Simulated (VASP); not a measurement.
Level of theory: PBEsol GGA, VASP's PBE PAW potentials (set 64) (plane waves; VASP).

VASP input:

### KPOINTS
```
Automatic mesh
0
Gamma
3 3 3
0 0 0
```

**POSCAR**
```
GeP3
1
    3.5250000000     2.0351600000     3.3106670000
   -3.5250000000     2.0351600000     3.3106670000
    0.0000000000    -4.0703190000     3.3106670000
Ge P
2 6
Direct
  0.2676480000   0.2733170000   0.2695990000
  0.7428260000   0.7396470000   0.7231030000
  0.7916730000   0.2573450000   0.7955020000
  0.7986180000   0.7897590000   0.2538030000
  0.2503460000   0.7936130000   0.7942790000
  0.2030330000   0.7405520000   0.2026880000
  0.7494300000   0.2146180000   0.2009200000
  0.1964270000   0.1911500000   0.7601060000
```

### INCAR
```
# general
SYSTEM   =  GeP3
PREC     =  Accurate
ENCUT    =  300
LREAL    =  .False.
LASPH    =  .True.   # aspherical one-centre terms

# electronic loop
EDIFF    =  1E-6   # SCF stop (eV)
NELM     =  100   # most electronic steps
ALGO     =  Normal   # blocked Davidson
LMAXMIX  =  4

# smearing
ISMEAR   =  -1
SIGMA    =  0.1

# functional
GGA      =  PS   # PBEsol

# ions
ISIF     =  2   # forces and stress, cell fixed

# output
LWAVE    =  .False.
LCHARG   =  .False.
```

POTCAR, in this order: Ge_d P (PBE.64 set). Program: vasp_std.

**Question.** What will the output report for the number of irreducible k-points (NKPTS), largest plane-wave count, number of space-group operations, FFT grid (NGX, NGY, NGZ)?

**Answer.** 
| Property | Result |
|---|---|
| number of irreducible k-points (NKPTS) | 14 |
| largest plane-wave count | 1692 |
| number of space-group operations | 1 |
| FFT grid (NGX, NGY, NGZ) | 30 × 30 × 30 |

The structure comes from a measured GeP3 entry of the Crystallography Open Database, whose conditions weren't checked. The cell was not relaxed at this level, atoms are displaced from their ideal sites.
